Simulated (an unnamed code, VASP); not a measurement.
# ReAu (Au-Re-Re-Au stack, (111) layers): VASP beside the unnamed code, part 2 of 3

One calculation is typed for both programs; each brings its own data sets. How far apart do they land? The cell is taken from a series of runs on this material, whose earlier steps may have relaxed, scaled, displaced or heated it; both programs get it as it stands.

VASP 6.6.1 and the unnamed code.

So far: Set-up; the unnamed code: zone-centre phonons, PBE.

### Step 3. VASP: zone-centre phonons, PBE

Level of this step: PBE; plane waves and PAW (Au, Re) (VASP).

The same cell, functional, mesh and smearing now go to VASP, with its own data sets.

Lines of VASP's logs that name or quote its potential files are left out.

INCAR reads:

```
SYSTEM = ReAu
PREC = Accurate
ENCUT = 600
EDIFF = 1E-08
NELM = 300
ISMEAR = 1
SIGMA = 0.2
LREAL = .FALSE.
ALGO = Normal
GGA = PE
NBANDS = 24
LASPH = .TRUE.
LORBIT = 11
LWAVE = .FALSE.
LCHARG = .FALSE.
ISIF = 2
IBRION = 8
GGA_COMPAT = .FALSE.
NELMDL = -8
KPAR = 2
AMIX = 0.1
BMIX = 1E-04
```

POSCAR reads:

```
ReAu
1.0
    2.7874872313     -0.0000029263      0.0000000000
   -1.3937410814      2.4140362182      0.0000000000
    0.0000000000      0.0000000000     37.2713395577
Au Re
2 2
Direct
    0.0000000000      0.0000000000      0.1427196528
    0.0000000000      0.0000000000      0.3331331126
    0.3333333333      0.6666666667      0.2102716630
    0.6666666667      0.3333333333      0.2655811024
```

KPOINTS reads:

```
Automatic mesh
0
Gamma
6 6 1
0 0 0
```

Potentials, in the order of the species: Au and Re (PBE family, release 64).

Started as:

```console
$ mpirun -np 2 vasp_std
```

The program printed:

```text
[banner, memory and clock lines left out]
running    2 mpi-ranks, on    1 nodes
 distrk:  each k-point on    1 cores,    2 groups
 distr:  one band on    1 cores,    1 groups

 POSCAR found type information on POSCAR AuRe
 POSCAR found :  2 types and       4 ions
 LDA part: xc-table for (Slater+PW92), standard interpolation
 POSCAR, INCAR and KPOINTS ok, starting setup
 FFT: planning ... GRIDC
 FFT: planning ... GRID_SOFT
 FFT: planning ... GRID
 WAVECAR not read
 entering main loop
       N       E                     dE             d eps       ncg     rms          rms(c)
DAV:   1     0.213765707237E+03    0.21377E+03   -0.15147E+04   584   0.139E+03
DAV:   2    -0.132722660936E+02   -0.22704E+03   -0.21299E+03   584   0.369E+02
DAV:   3    -0.309535444769E+02   -0.17681E+02   -0.15534E+02   560   0.107E+02
DAV:   4    -0.328192794124E+02   -0.18657E+01   -0.15567E+01   576   0.306E+01
DAV:   5    -0.331351026825E+02   -0.31582E+00   -0.27996E+00   552   0.953E+00
DAV:   6    -0.331661382903E+02   -0.31036E-01   -0.31009E-01   496   0.219E+00
DAV:   7    -0.331704052944E+02   -0.42670E-02   -0.42661E-02   560   0.764E-01
DAV:   8    -0.331706256420E+02   -0.22035E-03   -0.22047E-03   488   0.124E-01    0.405E+01
DAV:   9    -0.318954366164E+02    0.12752E+01   -0.17968E+01   640   0.649E+01    0.360E+01
DAV:  10    -0.333402876180E+02   -0.14449E+01   -0.24716E+01   632   0.726E+01    0.231E+01
DAV:  11    -0.302994465337E+02    0.30408E+01   -0.21343E+01   616   0.635E+01    0.885E+00
DAV:  12    -0.305093991299E+02   -0.20995E+00   -0.12344E+00   576   0.921E+00    0.910E+00
DAV:  13    -0.303966171297E+02    0.11278E+00   -0.17037E-01   600   0.485E+00    0.834E+00
DAV:  14    -0.301429183948E+02    0.25370E+00   -0.16674E+00   536   0.680E+00    0.169E+00
[...]
DAV:  22    -0.300794639922E+02    0.18766E-04   -0.55232E-05   624   0.138E-01    0.289E-02
DAV:  23    -0.300794667466E+02   -0.27543E-05   -0.46827E-05   648   0.121E-01    0.335E-02
DAV:  24    -0.300794588946E+02    0.78520E-05   -0.19416E-05   520   0.520E-02    0.142E-02
DAV:  25    -0.300794581560E+02    0.73856E-06   -0.15679E-06   592   0.105E-02    0.989E-03
DAV:  26    -0.300794569661E+02    0.11899E-05   -0.34447E-06   584   0.289E-02    0.412E-03
DAV:  27    -0.300794568928E+02    0.73332E-07   -0.44658E-07   608   0.822E-03    0.327E-03
DAV:  28    -0.300794566938E+02    0.19894E-06   -0.42900E-07   488   0.568E-03    0.241E-03
DAV:  29    -0.351806709676E+02   -0.51012E+01   -0.49688E+01   320   0.354E-03BRMIX: very serious problems
 the old and the new charge density differ
 old charge density:    36.00000 new   36.00171
BRMIX: very serious problems
 the old and the new charge density differ
 old charge density:    36.00000 new   36.00171
    0.165E+00
DAV:  30    -0.192966505051E+03   -0.15779E+03   -0.17577E+03   552   0.740E+00BRMIX: very serious problems
 the old and the new charge density differ
 old charge density:    36.00171 new   36.02289
BRMIX: very serious problems
 the old and the new charge density differ
 old charge density:    36.00171 new   36.02289
    0.151E+01
DAV:  31    -0.300756430985E+02    0.16289E+03   -0.34290E+02   536   0.248E+01BRMIX: very serious problems
 the old and the new charge density differ
 old charge density:    36.02289 new   36.00000
BRMIX: very serious problems
 the old and the new charge density differ
 old charge density:    36.02289 new   36.00000
    0.437E-02
DAV:  32    -0.300794398735E+02   -0.37968E-02   -0.18538E-04   536   0.180E-01    0.208E-02
DAV:  33    -0.300794564363E+02   -0.16563E-04   -0.10298E-05   528   0.447E-02    0.457E-03
DAV:  34    -0.300794567984E+02   -0.36202E-06   -0.94303E-07   624   0.985E-03    0.287E-03
DAV:  35    -0.300794565932E+02    0.20512E-06   -0.14841E-08   312   0.129E-03    0.317E-03
DAV:  36    -0.300794565194E+02    0.73833E-07   -0.23276E-09   280   0.170E-03    0.274E-03
DAV:  37    -0.300794565039E+02    0.15486E-07   -0.12171E-09   248   0.845E-04    0.306E-03
DAV:  38    -0.300794565087E+02   -0.47889E-08   -0.33820E-09   272   0.108E-03
   1 F= -.30079457E+02 E0= -.30081747E+02  d E =0.687060E-02
 Linear response reoptimize wavefunctions to high precision
DAV:   1    -0.300794565090E+02   -0.32833E-09   -0.12956E-09   296   0.126E-03
DAV:   2    -0.300794565094E+02   -0.37471E-09   -0.69625E-10   264   0.709E-04
DAV:   3    -0.300794565093E+02    0.11642E-09   -0.48595E-10   232   0.764E-04
 Linear response DOF=           4
 Linear response progress:
  Degree of freedom:   1/  4
       N       E                     dE             d eps       ncg     rms          rms(c)
RMM:   1    -0.265958224237E+00   -0.26596E+00   -0.21849E-01  1942   0.384E+00
RMM:   2    -0.266643362193E+00   -0.68514E-03   -0.11989E-02  1833   0.864E-01    0.755E-02
RMM:   3    -0.266617195883E+00    0.26166E-04   -0.13076E-03  1920   0.251E-01    0.730E-02
RMM:   4    -0.266420339809E+00    0.19686E-03   -0.73412E-05  1982   0.583E-02    0.657E-02
RMM:   5    -0.265363043268E+00    0.10573E-02   -0.12020E-03  2548   0.166E-01    0.275E-02
RMM:   6    -0.265410743886E+00   -0.47701E-04   -0.11004E-05  1743   0.260E-02    0.224E-02
RMM:   7    -0.265417524735E+00   -0.67808E-05   -0.20503E-06  1739   0.121E-02    0.183E-02
RMM:   8    -0.265303108723E+00    0.11442E-03   -0.36152E-05  2421   0.297E-02    0.253E-03
[...]
RMM:  20    -0.265270950979E+00    0.51202E-07   -0.59331E-10  2197   0.128E-04    0.241E-06
RMM:  21    -0.265270944323E+00    0.66560E-08    0.30280E-10  2126   0.125E-04    0.114E-06
 first order change of Fermi-energy   0.73901E-04
 force on displaced ion       1 direction 1 :  -0.494  -0.000   0.000
 Linear response progress:
  Degree of freedom:   2/  4
       N       E                     dE             d eps       ncg     rms          rms(c)
RMM:   1    -0.351637751422E+00   -0.35164E+00   -0.15316E-01   518   0.743E+00
RMM:   2    -0.361207433013E+00   -0.95697E-02   -0.27581E-02   683   0.123E+00    0.162E-01
RMM:   3    -0.361608441724E+00   -0.40101E-03   -0.25715E-03   665   0.346E-01    0.167E-01
RMM:   4    -0.361564136505E+00    0.44305E-04   -0.16957E-04   609   0.922E-02    0.162E-01
RMM:   5    -0.361542559741E+00    0.21577E-04   -0.22203E-05   628   0.343E-02    0.157E-01
RMM:   6    -0.362076133216E+00   -0.53357E-03   -0.27439E-03   985   0.315E-01    0.967E-02
RMM:   7    -0.362115899255E+00   -0.39766E-04   -0.15955E-05   629   0.375E-02    0.777E-02
RMM:   8    -0.361891843970E+00    0.22406E-03   -0.57755E-04   954   0.154E-01    0.230E-02
RMM:   9    -0.361876785622E+00    0.15058E-04   -0.38019E-06   576   0.166E-02    0.153E-02
RMM:  10    -0.361793668572E+00    0.83117E-04   -0.91391E-06   651   0.214E-02    0.629E-03
RMM:  11    -0.361739182926E+00    0.54486E-04   -0.56223E-06   610   0.124E-02    0.274E-03
RMM:  12    -0.361730096683E+00    0.90862E-05   -0.82180E-07   675   0.584E-03    0.157E-03
RMM:  13    -0.361717867764E+00    0.12229E-04   -0.33786E-07   573   0.614E-03    0.116E-03
RMM:  14    -0.361716076637E+00    0.17911E-05   -0.14060E-06   692   0.132E-03    0.841E-04
RMM:  15    -0.361718084188E+00   -0.20076E-05   -0.11566E-07   576   0.179E-03    0.331E-04
RMM:  16    -0.361716676518E+00    0.14077E-05    0.11866E-07   707   0.501E-04    0.299E-04
RMM:  17    -0.361717394092E+00   -0.71757E-06    0.76183E-08   597   0.403E-04    0.130E-04
RMM:  18    -0.361717390256E+00    0.38359E-08   -0.91348E-08   728   0.151E-04    0.925E-05
 first order change of Fermi-energy   0.18190E+00
 force on displaced ion       1 direction 3 :   0.000   0.000  -3.463
 Linear response progress:
  Degree of freedom:   3/  4
       N       E                     dE             d eps       ncg     rms          rms(c)
RMM:   1    -0.751015731962E-01   -0.75102E-01   -0.51343E+00   963   0.117E+02
RMM:   2    -0.145292374699E+00   -0.70191E-01   -0.77982E-02  2234   0.192E+00    0.125E-01
RMM:   3    -0.145415874611E+00   -0.12350E-03   -0.28010E-03  2266   0.256E-01    0.124E-01
RMM:   4    -0.145259277077E+00    0.15660E-03   -0.19054E-04  2271   0.590E-02    0.117E-01
RMM:   5    -0.143973028454E+00    0.12862E-02   -0.14757E-03  2600   0.266E-01    0.312E-02
RMM:   6    -0.143999515624E+00   -0.26487E-04   -0.29086E-05  2096   0.572E-02    0.435E-02
RMM:   7    -0.143940615063E+00    0.58901E-04   -0.86060E-06  2045   0.319E-02    0.227E-02
RMM:   8    -0.143958575070E+00   -0.17960E-04   -0.16378E-05  2124   0.375E-02    0.714E-03
RMM:   9    -0.143968862045E+00   -0.10287E-04   -0.70748E-06  2269   0.173E-02    0.236E-03
RMM:  10    -0.143967543997E+00    0.13180E-05   -0.15233E-06  2332   0.282E-03    0.199E-03
RMM:  11    -0.143962906076E+00    0.46379E-05   -0.17945E-06  2001   0.289E-03    0.784E-04
RMM:  12    -0.143961499587E+00    0.14065E-05   -0.22974E-08  2444   0.104E-03    0.546E-04
RMM:  13    -0.143961182686E+00    0.31690E-06   -0.85429E-07  2007   0.662E-04    0.325E-04
RMM:  14    -0.143960640948E+00    0.54174E-06   -0.10330E-06  2265   0.503E-04    0.191E-04
RMM:  15    -0.143960483803E+00    0.15715E-06    0.85219E-07  2311   0.182E-04    0.140E-04
RMM:  16    -0.143960269843E+00    0.21396E-06   -0.14107E-07  2086   0.266E-04    0.638E-05
RMM:  17    -0.143960172186E+00    0.97657E-07   -0.73925E-08  2433   0.134E-04    0.490E-05
RMM:  18    -0.143960162022E+00    0.10164E-07   -0.12123E-07  2220   0.118E-04    0.118E-05
RMM:  19    -0.143960161979E+00    0.43313E-10   -0.12387E-07  2445   0.875E-05    0.105E-05
RMM:  20    -0.143960152818E+00    0.91605E-08   -0.34186E-08  2385   0.861E-05    0.586E-06
 first order change of Fermi-energy   0.94533E-04
 force on displaced ion       3 direction 1 :  -5.953   0.000  -0.000
 Linear response progress:
  Degree of freedom:   4/  4
       N       E                     dE             d eps       ncg     rms          rms(c)
RMM:   1    -0.149580906410E+00   -0.14958E+00   -0.62396E+00   336   0.125E+02
RMM:   2    -0.223219029452E+00   -0.73638E-01   -0.71040E-02   749   0.225E+00    0.373E-01
RMM:   3    -0.224640685332E+00   -0.14217E-02   -0.12042E-03   749   0.419E-01    0.396E-01
RMM:   4    -0.224099397047E+00    0.54129E-03   -0.36191E-04   718   0.220E-01    0.372E-01
RMM:   5    -0.223832303503E+00    0.26709E-03   -0.17034E-04   687   0.722E-02    0.346E-01
RMM:   6    -0.224036345166E+00   -0.20404E-03   -0.21558E-03   918   0.653E-01    0.187E-01
RMM:   7    -0.224016959636E+00    0.19386E-04   -0.62376E-05   638   0.109E-01    0.123E-01
RMM:   8    -0.223817188228E+00    0.19977E-03   -0.29029E-04   816   0.202E-01    0.521E-02
RMM:   9    -0.223797957170E+00    0.19231E-04   -0.14993E-04   631   0.722E-02    0.434E-02
RMM:  10    -0.223805984449E+00   -0.80273E-05   -0.61223E-05   667   0.715E-02    0.150E-02
RMM:  11    -0.223790897173E+00    0.15087E-04    0.14592E-05   820   0.194E-02    0.128E-02
RMM:  12    -0.223779719841E+00    0.11177E-04   -0.25513E-05   712   0.187E-02    0.975E-03
RMM:  13    -0.223773209817E+00    0.65100E-05   -0.13246E-05   753   0.239E-02    0.190E-03
RMM:  14    -0.223773025734E+00    0.18408E-06   -0.50610E-06   763   0.443E-03    0.153E-03
RMM:  15    -0.223771991783E+00    0.10340E-05   -0.92412E-07   666   0.402E-03    0.914E-04
RMM:  16    -0.223772914996E+00   -0.92321E-06    0.28670E-07   790   0.141E-03    0.457E-04
RMM:  17    -0.223772698401E+00    0.21659E-06   -0.22183E-07   704   0.136E-03    0.378E-04
RMM:  18    -0.223773060557E+00   -0.36216E-06   -0.52866E-07   662   0.114E-03    0.210E-04
RMM:  19    -0.223773084881E+00   -0.24324E-07   -0.50778E-07   813   0.498E-04    0.135E-04
RMM:  20    -0.223772894057E+00    0.19082E-06    0.75826E-09   752   0.206E-04    0.734E-05
RMM:  21    -0.223772896102E+00   -0.20448E-08   -0.54751E-08   844   0.132E-04    0.573E-05
 first order change of Fermi-energy   0.29934E+00
 force on displaced ion       3 direction 3 :  -0.000  -0.000 -20.601
 Linear response finished
```

[end of part 2 of 3]

[Lines on the potential files, build, host, timing and source positions are cut from VASP's logs without a mark.]

[Logs are printed without paths, hosts, clocks, repeated set-up lines and the standing remarks that a program may print on its own settings, such as how far it seeks lower states.]

[Hosts, paths, dates, database ids (printed as entryN), source tags and the programs' standing remarks are cut or masked in the printed files.]

[VASP runs that did not converge can be left out without a line of their own.]
